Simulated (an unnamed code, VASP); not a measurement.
## One calculation of ReF2, two programs

The input INCAR:

```
PREC     = Accurate       # precision mode
ENCUT    = 600            # plane-wave cutoff, eV
EDIFF    = 1E-7           # SCF threshold, eV
ISMEAR   = 0              # smearing method
SIGMA    = 0.1            # smearing width, eV
LREAL    = False          # projectors in reciprocal space
LASPH    = True           # aspherical terms in the spheres
NELM     = 150            # most SCF steps
ALGO     = Normal         # electronic algorithm
ISIF     = 3              # what is computed and relaxed
LWAVE    = False          # write WAVECAR
LCHARG   = False          # write CHGCAR
ISPIN    = 2              # spin polarisation
MAGMOM   = 0.62 0 0       # initial moments
LORBIT   = 11             # projections on sites
LMAXMIX  = 4              # l up to which the mixer works
GGA      = PE             # functional
IBRION   = 2              # ionic algorithm
NSW      = 90             # ionic steps
EDIFFG   = -0.04          # ionic threshold
```

Contents of KPOINTS:

```
regular mesh
0
Gamma
  6 6 6
```

Contents of POSCAR:

```
ReF2
1.0
    0.0000000000      2.5920153546      2.5920153546
    2.5920153546      0.0000000000      2.5920153546
    2.5920153546      2.5920153546      0.0000000000
Re F
1 2
Direct
    0.0000000000      0.0000000000      0.0000000000
    0.2500000000      0.2500000000      0.2500000000
    0.7500000000      0.7500000000      0.7500000000
```

Input for the unnamed code:

```yaml
crystal:
  lattice:
    - [0.0, 2.5920153546, 2.5920153546]
    - [2.5920153546, 0.0, 2.5920153546]
    - [2.5920153546, 2.5920153546, 0.0]
  atoms:
    - { symbol: Re, position: [0.0, 0.0, 0.0], spin: 0.62 }
    - { symbol: F, position: [0.25, 0.25, 0.25] }
    - { symbol: F, position: [0.75, 0.75, 0.75] }
basis:
  ecutwfc: 420
kpoints:
  mp_grid: { grid: [6, 6, 6] }
hamiltonian:
  xc: pbe
scf:
  occupations: { method: gaussian, width: 0.1 }
  lower_state_search: "off"
output:
  forces: true
  stress: true
  eigenvalues: true
  populations: true
magnetization:
  spin_polarized: true
relax:
  adjacent_minimum: "off"
  f_tol: 0.04
  max_steps: 70
  cell: { stress_tol: 0.4 }
```

Alike in both runs: task relaxation of cell and atoms; functional PBE; k mesh 6 × 6 × 6; occupations gaussian, width 0.1 eV; collinear spin.

```csv
,VASP,unnamed code
version,VASP 6.6.1,unnamed code
potentials or method,"VASP PAW PBE potentials, release 64 (Re, F)","scalar-relativistic, plane waves, PAW"
plane-wave cutoff (eV),600,420
valence electrons in the cell,21,29
```

|  | VASP | unnamed code | unnamed code less VASP |
| --- | --- | --- | --- |
| gap on the k mesh at the Fermi level, each at its own relaxed structure (eV) | none | none | - |
| net moment per atom (μB) | 0.30 | 0.30 | +0.001 |
| size of the moment on the site where the two differ most (μB) | 0.81 | 0.59 | -0.226 |
| relaxed volume (Å³/atom) | 12.28 | 12.27 | -0.004 |
| relaxed cell length with the largest relative difference (Å) | 3.735 | 3.734 | -0.0004 |
| energy change over the relaxation (meV/atom) | -18 | -18 | +0.4 |

Site moments also hang on the region over which each program counts them. A gap of «none» marks a metal or a gap that the smearing closes. The two sets of potentials don't hold the same shells in valence.

Spin-orbit coupling is left out, which matters for the levels of Re.

How long it took:

|  | unnamed code | VASP |
| --- | --- | --- |
| wall time | 9.2 s | not given |
| run on | 1 thread | 1 core |
| processor | Arm Neoverse V2 | Intel Xeon 6975P-C (Granite Rapids) |
| launch command | `dft run input.yaml --threads 1 --pin off --max-ram 2560MiB --backend cpu --events-out ev --progress --plain --runs-dir out` | `mpirun -np 1 vasp_std > vasp.out` |

Each run was timed once on a host shared with other jobs, which can slow it. The unnamed code's time covers its whole relaxation, of 5 steps. The unnamed code was a development build. These times show the scale of the cost.
